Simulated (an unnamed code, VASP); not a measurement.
**Bi in two plane-wave programs**

Aim: how closely do two programs agree when they are given the same cell, functional and k mesh? The cell is taken from a series of runs on this material, whose earlier steps may have relaxed, scaled, displaced or heated it; both programs get it as it stands.

Main program and level: unnamed code; plane waves, with VASP 6.6.1 beside it; PBE.

## (1) Starting point

The cell holds 2 atoms: 2 Bi. Cell: a = 4.340 Å, b = 4.340 Å, c = 27.260 Å, α = 90.0°, β = 90.0°, γ = 120.0°. Vacuum lies along c.

As a file:

```
Bi
1.0
     4.34032    0.00000    0.00000
    -2.17016    3.75883    0.00000
     0.00000    0.00000   27.26000
Bi
2
Direct
  0.33333 0.66667 0.39849
  0.66667 0.33333 0.33518
```

## (2) VASP: zone-centre phonons, PBE

Second derivatives magnify differences that forces hide, and they need a tight electronic threshold.

Lines of VASP's logs that name or quote its potential files are left out.

INCAR reads:

```
SYSTEM = Bi
PREC = Accurate
ENCUT = 500
EDIFF = 1E-08
NELM = 120
ISMEAR = 0
SIGMA = 0.01
LREAL = .FALSE.
ALGO = Normal
GGA = PE
NBANDS = 21
LORBIT = 11
LWAVE = .FALSE.
LCHARG = .FALSE.
ISIF = 2
IBRION = 8
LASPH = .TRUE.
GGA_COMPAT = .FALSE.
EFERMI = MIDGAP
NELMDL = -8
KPAR = 2
```

POSCAR reads:

```
Bi
1.0
    4.3403233605      0.0000000000      0.0000000000
   -2.1701616802      3.7588302908      0.0000000000
    0.0000000000      0.0000000000     27.2600000000
Bi
2
Direct
    0.3333333334      0.6666666668      0.3984945174
    0.6666666668      0.3333333334      0.3351811979
```

KPOINTS reads:

```
Automatic mesh
0
Gamma
9 9 1
0 0 0
```

PAW data sets: Bi_d (PBE family, release 64).

Command:

```sh
mpirun -np 2 vasp_std
```

Numbers of over 12 decimals in the logs are rounded to 6 here.

What it wrote:

```text
[banner, memory and clock lines left out]
running    2 mpi-ranks, on    1 nodes
 distrk:  each k-point on    1 cores,    2 groups
 distr:  one band on    1 cores,    1 groups

 POSCAR found type information on POSCAR Bi
 POSCAR found :  1 types and       2 ions
 LDA part: xc-table for (Slater+PW92), standard interpolation
 POSCAR, INCAR and KPOINTS ok, starting setup
 FFT: planning ... GRIDC
 FFT: planning ... GRID_SOFT
 FFT: planning ... GRID
 WAVECAR not read
 entering main loop
       N       E                     dE             d eps       ncg     rms          rms(c)
DAV:   1     0.203984771129E+03    0.20398E+03   -0.13256E+04   720   0.101E+03
DAV:   2     0.807880412180E+01   -0.19591E+03   -0.19285E+03   587   0.285E+02
DAV:   3    -0.707364646866E+01   -0.15152E+02   -0.15089E+02   605   0.975E+01
DAV:   4    -0.759219664366E+01   -0.51855E+00   -0.51835E+00   641   0.189E+01
DAV:   5    -0.760962195865E+01   -0.17425E-01   -0.17425E-01   711   0.347E+00
DAV:   6    -0.761028717072E+01   -0.66521E-03   -0.66521E-03   760   0.574E-01
DAV:   7    -0.761030481731E+01   -0.17647E-04   -0.17646E-04   735   0.741E-02
DAV:   8    -0.761030544069E+01   -0.62338E-06   -0.62327E-06   773   0.118E-02    0.146E+00
DAV:   9    -0.757774928173E+01    0.32556E-01   -0.19376E-02   579   0.103E+00    0.898E-01
DAV:  10    -0.755216744596E+01    0.25582E-01   -0.58009E-02   577   0.160E+00    0.150E-01
DAV:  11    -0.755142578048E+01    0.74167E-03   -0.49954E-03   596   0.442E-01    0.377E-02
DAV:  12    -0.755120849578E+01    0.21728E-03   -0.32922E-04   587   0.117E-01    0.262E-02
DAV:  13    -0.755110494193E+01    0.10355E-03   -0.48691E-04   571   0.113E-01    0.141E-02
DAV:  14    -0.755119071978E+01   -0.85778E-04   -0.47035E-05   651   0.338E-02    0.963E-03
[...]
DAV:  20    -0.755165763331E+01   -0.12991E-04   -0.37877E-07   453   0.208E-03    0.450E-04
DAV:  21    -0.755166583662E+01   -0.82033E-05   -0.23737E-07   456   0.147E-03    0.233E-04
DAV:  22    -0.755166824038E+01   -0.24038E-05   -0.58939E-08   438   0.958E-04    0.980E-05
DAV:  23    -0.755166921007E+01   -0.96970E-06   -0.30547E-08   443   0.609E-04    0.463E-05
DAV:  24    -0.755166935237E+01   -0.14230E-06    0.40934E-10   461   0.340E-04    0.479E-05
DAV:  25    -0.755166940265E+01   -0.50283E-07    0.21122E-09   403   0.132E-04    0.143E-05
DAV:  26    -0.755166942039E+01   -0.17735E-07    0.25440E-09   423   0.822E-05    0.962E-06
DAV:  27    -0.755166942540E+01   -0.50118E-08    0.26395E-09   376   0.596E-05
   1 F= -.75516694E+01 E0= -.75516694E+01  d E =0.000000E+00
 Linear response reoptimize wavefunctions to high precision
DAV:   1    -0.755166942688E+01   -0.14825E-08    0.27324E-09   369   0.274E-05
DAV:   2    -0.755166942685E+01    0.32742E-10    0.27537E-09   377   0.132E-05
DAV:   3    -0.755166942689E+01   -0.40018E-10    0.27357E-09   367   0.668E-06
 Linear response DOF=           2
 Linear response progress:
  Degree of freedom:   1/  2
       N       E                     dE             d eps       ncg     rms          rms(c)
RMM:   1    -0.324605833991E+00   -0.32461E+00    0.21274E-01  2296   0.843E+00
RMM:   2    -0.333020753323E+00   -0.84149E-02   -0.23385E-02  2948   0.116E+00    0.407E-02
RMM:   3    -0.333207790416E+00   -0.18704E-03   -0.18038E-03  3126   0.326E-01    0.253E-02
RMM:   4    -0.333093103882E+00    0.11469E-03   -0.13940E-04  3160   0.105E-01    0.577E-03
RMM:   5    -0.333117251156E+00   -0.24147E-04   -0.95675E-06  3111   0.310E-02    0.245E-03
RMM:   6    -0.333137588226E+00   -0.20337E-04   -0.70928E-07  3305   0.143E-02    0.877E-04
RMM:   7    -0.333142061338E+00   -0.44731E-05    0.20565E-06  3356   0.576E-03    0.524E-04
RMM:   8    -0.333143981280E+00   -0.19199E-05    0.18501E-06  3338   0.266E-03    0.173E-04
RMM:   9    -0.333141827933E+00    0.21533E-05    0.13514E-06  3374   0.821E-04    0.546E-05
RMM:  10    -0.333141310356E+00    0.51758E-06    0.75065E-07  3418   0.333E-04    0.202E-05
RMM:  11    -0.333141545610E+00   -0.23525E-06   -0.13355E-07  3334   0.161E-04    0.763E-06
RMM:  12    -0.333141636240E+00   -0.90630E-07   -0.93063E-08  3365   0.887E-05    0.333E-06
RMM:  13    -0.333141655769E+00   -0.19530E-07   -0.42636E-08  3369   0.518E-05    0.156E-06
RMM:  14    -0.333141671140E+00   -0.15371E-07    0.10940E-07  3265   0.309E-05    0.958E-07
RMM:  15    -0.333141725183E+00   -0.54043E-07   -0.19428E-07  3198   0.184E-05    0.449E-07
RMM:  16    -0.333141707268E+00    0.17915E-07    0.73363E-09  2709   0.101E-05    0.252E-07
RMM:  17    -0.333141710398E+00   -0.31300E-08    0.11630E-10  2406   0.602E-06    0.909E-08
 first order change of Fermi-energy  -0.79813E+00
 force on displaced ion       1 direction 1 :  -4.836  -0.000  -0.000
 Linear response progress:
  Degree of freedom:   2/  2
       N       E                     dE             d eps       ncg     rms          rms(c)
RMM:   1    -0.361883327560E+00   -0.36188E+00    0.24808E-01   670   0.851E+00
RMM:   2    -0.370869487439E+00   -0.89862E-02   -0.23641E-02   869   0.118E+00    0.552E-02
RMM:   3    -0.370804066903E+00    0.65421E-04   -0.18265E-03   913   0.342E-01    0.321E-02
RMM:   4    -0.370568715287E+00    0.23535E-03   -0.24330E-04   921   0.132E-01    0.121E-02
RMM:   5    -0.370554815423E+00    0.13900E-04   -0.35004E-05   966   0.472E-02    0.554E-03
RMM:   6    -0.370600820905E+00   -0.46005E-04   -0.56620E-06   961   0.169E-02    0.171E-03
RMM:   7    -0.370619877315E+00   -0.19056E-04   -0.14119E-06   985   0.758E-03    0.922E-04
RMM:   8    -0.370636050351E+00   -0.16173E-04   -0.55030E-07   820   0.424E-03    0.421E-04
RMM:   9    -0.370644486672E+00   -0.84363E-05   -0.27400E-07   928   0.251E-03    0.297E-04
RMM:  10    -0.370649569828E+00   -0.50832E-05   -0.23533E-07   862   0.145E-03    0.146E-04
RMM:  11    -0.370651803852E+00   -0.22340E-05   -0.15618E-07   976   0.904E-04    0.936E-05
RMM:  12    -0.370652949441E+00   -0.11456E-05   -0.15601E-07   849   0.606E-04    0.461E-05
RMM:  13    -0.370653298539E+00   -0.34910E-06   -0.55800E-08  1014   0.358E-04    0.348E-05
RMM:  14    -0.370653412039E+00   -0.11350E-06    0.98295E-08   884   0.241E-04    0.271E-05
RMM:  15    -0.370653605116E+00   -0.19308E-06   -0.74142E-08   886   0.107E-04    0.147E-05
RMM:  16    -0.370653845701E+00   -0.24059E-06   -0.36730E-08   980   0.970E-05    0.590E-06
RMM:  17    -0.370653866922E+00   -0.21221E-07    0.47833E-08   988   0.463E-05    0.364E-06
RMM:  18    -0.370653867884E+00   -0.96209E-09   -0.21230E-08   982   0.371E-05    0.268E-06
 first order change of Fermi-energy   0.24399E+01
 force on displaced ion       1 direction 3 :  -0.000   0.000  -7.582
 Linear response finished
```

Hardware: 2 MPI ranks of AMD EPYC 9R45 (Zen 5), shared host.

OUTCAR, selected parts (step 2):

```text
ion  position               nearest neighbor table
   1  0.333  0.667  0.398-   2 3.04   2 3.04   2 3.04
   2  0.667  0.333  0.335-   1 3.04   1 3.04   1 3.04

  LATTYP: Found a hexagonal cell.
 ALAT       =     4.3403233605
 C/A-ratio  =     6.2806380391

 Subroutine GETGRP returns: Found 12 space group operations
 (whereof  6 operations were pure point group operations)

The static configuration has the point symmetry C_3v.
 The point group associated with its full space group is D_3d.

 Found     12 irreducible k-points:

   k-points           NKPTS =     12   k-points in BZ     NKDIM =     12   number of bands    NBANDS=     21

   dimension x,y,z NGX =    32 NGY =   32 NGZ =  200
   dimension x,y,z NGXF=    64 NGYF=   64 NGZF=  400

   ENCUT  =  500.0 eV  36.75 Ry    6.06 a.u.   7.91  7.91 49.70*2*pi/ulx,y,z

   NELECT =      30.0000    total number of electrons

 k-points in reciprocal lattice and weights: Automatic mesh
   0.00000000  0.00000000  0.00000000       0.012
   0.11111111 -0.00000000  0.00000000       0.074
   0.22222222 -0.00000000  0.00000000       0.074
   0.33333333  0.00000000  0.00000000       0.074
   0.44444444 -0.00000000  0.00000000       0.074
   0.11111111  0.11111111  0.00000000       0.074
   0.22222222  0.11111111  0.00000000       0.148
   0.33333333  0.11111111  0.00000000       0.148
   0.44444444  0.11111111  0.00000000       0.074
   0.22222222  0.22222222  0.00000000       0.074
   0.33333333  0.22222222  0.00000000       0.148
   0.33333333  0.33333333  0.00000000       0.025

 average (electrostatic) potential at core
       1-113.0988       2-113.0988

  Total       -0.0185849     -0.0185849      0.0015390     -0.0000000      0.0000000     -0.0000000
  in kB       -0.0669532     -0.0669532      0.0055444     -0.0000000      0.0000000     -0.0000000
  external PRESSURE =      -0.0427873 kB  Pullay stress =       0.0000000 kB

  energy-cutoff  :      500.00
  volume of cell :      444.73
      direct lattice vectors                 reciprocal lattice vectors
     4.340323361  0.000000000  0.000000000     0.230397580  0.133020105  0.000000000
    -2.170161680  3.758830291  0.000000000     0.000000000  0.266040210  0.000000000
     0.000000000  0.000000000 27.260000000     0.000000000  0.000000000  0.036683786

 POSITION                                       TOTAL-FORCE (eV/Angst)
 -----------------------------------------------------------------------------------
      0.00000      2.50589     10.86296         0.000000     -0.000000      0.016966
      2.17016      1.25294      9.13704        -0.000000      0.000000     -0.016966
 -----------------------------------------------------------------------------------
    total drift:                               -0.000000     -0.000001      0.000149

 Eigenvectors and eigenvalues of the dynamical matrix
 ----------------------------------------------------

   1 f  =    4.211202 THz    26.459762 2PiTHz  140.470576 cm-1    17.416124 meV
             X         Y         Z           dx          dy          dz
      0.000000  2.505887 10.862961    -0.000000    0.000000    0.707107
      2.170162  1.252943  9.137039     0.000000    0.000000   -0.707107

   2 f  =    3.363261 THz    21.131990 2PiTHz  112.186300 cm-1    13.909322 meV
             X         Y         Z           dx          dy          dz
      0.000000  2.505887 10.862961     0.620403    0.339263    0.000000
      2.170162  1.252943  9.137039    -0.620403   -0.339263    0.000000

   3 f  =    3.363261 THz    21.131990 2PiTHz  112.186300 cm-1    13.909322 meV
             X         Y         Z           dx          dy          dz
      0.000000  2.505887 10.862961     0.339263   -0.620403    0.000000
      2.170162  1.252943  9.137039    -0.339263    0.620403    0.000000

   4 f  =    0.000000 THz     0.000000 2PiTHz    0.000001 cm-1     0.000000 meV
             X         Y         Z           dx          dy          dz
      0.000000  2.505887 10.862961    -0.707107    0.000002   -0.000000
      2.170162  1.252943  9.137039    -0.707107    0.000002    0.000000

   5 f  =    0.000000 THz     0.000000 2PiTHz    0.000000 cm-1     0.000000 meV
             X         Y         Z           dx          dy          dz
      0.000000  2.505887 10.862961    -0.000000    0.000000    0.707107
      2.170162  1.252943  9.137039     0.000000    0.000000    0.707107

   6 f/i=    0.000000 THz     0.000000 2PiTHz    0.000001 cm-1     0.000000 meV
             X         Y         Z           dx          dy          dz
      0.000000  2.505887 10.862961    -0.000002   -0.707107    0.000000
      2.170162  1.252943  9.137039    -0.000002   -0.707107    0.000000

 ELASTIC MODULI CONTR FROM IONIC RELAXATION (kBar)
 Direction    XX          YY          ZZ          XY          YZ          ZX
 --------------------------------------------------------------------------------
 XX         -29.5690    -11.1316    -40.1530     -0.0000    -20.7202     -0.0000
 YY         -11.1316    -29.5690    -40.1530     -0.0000     20.7202      0.0000
 ZZ         -40.1530    -40.1530    -79.2253     -0.0000      0.0000      0.0000
 XY          -0.0000     -0.0000     -0.0000     -9.2187      0.0000    -21.4464
 YZ         -20.7202     20.7202      0.0000      0.0000    -46.5714     -0.0000
 ZX          -0.0000      0.0000      0.0000    -21.4464     -0.0000    -49.8931
 --------------------------------------------------------------------------------
```

(Continued in part 2 of 2.)

[Lines on the potential files, build, host, timing and source positions are cut from VASP's logs without a mark.]

[Logs are printed without paths, hosts, clocks, repeated set-up lines and the standing remarks that a program may print on its own settings, such as how far it seeks lower states.]

[Hosts, paths, dates, database ids (printed as entryN), source tags and the programs' standing remarks are cut or masked in the printed files.]

[VASP runs that did not converge can be left out without a line of their own.]
